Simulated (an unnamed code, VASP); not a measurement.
## One calculation of Te2Pd, two programs

```
Pd Te
1.0
     3.96800    0.00000    0.00000
    -1.98400    3.43639    0.00000
     0.00000    0.00000   32.00000
Pd Te
1 2
Direct
  0.00000 0.00000 0.50000
  0.33333 0.66667 0.54461
  0.66667 0.33333 0.45539
```

Alike in both runs: task single point; functional PBE; dispersion D3(BJ); k mesh 12 × 12 × 1; occupations gaussian, width 0.01 eV; no spin polarisation.

```csv
,VASP,unnamed code
version,VASP 6.6.1,unnamed code
potentials or method,"VASP PAW PBE potentials, release 64 (Pd, Te)","scalar-relativistic, plane waves, PAW"
plane-wave cutoff (eV),520,420
valence electrons in the cell,22,50
```

VASP gave:

- gap on the k mesh at the Fermi level (eV): 0.08
- least direct gap on the mesh (eV): 0.76
- rms of the force components (eV/Å): 0.104

Which values does the unnamed code return?

gap on the k mesh at the Fermi level (eV): 0.09; least direct gap on the mesh (eV): 0.77; rms of the force components (eV/Å): 0.098.

Atom by atom the forces differ by 0.006 eV/Å (rms over components). The two sets of potentials don't hold the same shells in valence.

Caveats: spin-orbit coupling is left out, which moves the levels of the heavy elements.

How long it took:

- unnamed code: 23 s of wall time on 1 thread of an Intel Xeon Platinum 8488C (Sapphire Rapids), started by `dft run input.yaml --threads 1 --pin off --max-ram 3072MiB --backend cpu --events-out ev --progress --plain --runs-dir out`.

Each time is that of a single run on a host shared with other jobs, which can slow it. A time includes anything else that the run computed. The unnamed code was a development build. These times show the scale of the cost.
